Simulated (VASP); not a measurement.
VASP runs on Rb₂O₂ (space group Immm) share one base input (LDA (Ceperley-Alder, Perdew-Zunger), plane waves, VASP's LDA PAW potentials (set 64)) and change the settings named in each case.

### KPOINTS
```
Regular mesh
0
Gamma
 5 5 5
```

### POSCAR
```
Rb2O2
1.0
 -2.0778150000   2.9591920000   3.4992950000
  2.0778150000  -2.9591920000   3.4992950000
  2.0778150000   2.9591920000  -3.4992950000
Rb O
2 2
Cartesian
  0.0000000000   0.0000000000   5.2489425000
  0.0000000000   0.0000000000   1.7496475000
 -0.0000000000   3.6989900000   0.0000000000
  0.0000000000   2.2193940000   0.0000000000
```

**INCAR**
```
SYSTEM = Rb2O2
PREC = Accurate; ENCUT = 400; LREAL = .FALSE.
LASPH = .TRUE.
EDIFF = 1E-6; NELM = 100; ALGO = Normal
LMAXMIX = 4
ISMEAR = 0; SIGMA = 0.2
ISIF = 2
LWAVE = .FALSE.; LCHARG = .FALSE.
```

POTCAR, in this order: Rb_sv O (LDA.64 set). Program: vasp_std.

| change | E (eV/atom) | P (GPa) | gap on the mesh (eV) |
|---|---|---|---|
| base run | -4.4821 | -4.48 | 1.69 |
| GGA = PS, POTCAR Rb_sv O (PBE.64 set) | -4.1692 | -2.19 | 1.86 |
| GGA_COMPAT = .FALSE., LNONCOLLINEAR = .TRUE., LSORBIT = .TRUE., MAGMOM = 0.0 0.0 0.0 0.0 0.0 0.0 0.0 0.0 0.0 0.0 0.0 0.0, program vasp_ncl | -4.4965 | -4.48 | 1.68 |
| KPOINTS 2×2×2 Γ-centred mesh | -4.4778 | -4.31 | 1.67 |
 Energies of different potentials or functionals have different zeros.

The structure comes from a measured Rb2O2 entry of the Crystallography Open Database, whose conditions weren't checked. The cell was not relaxed at this level.
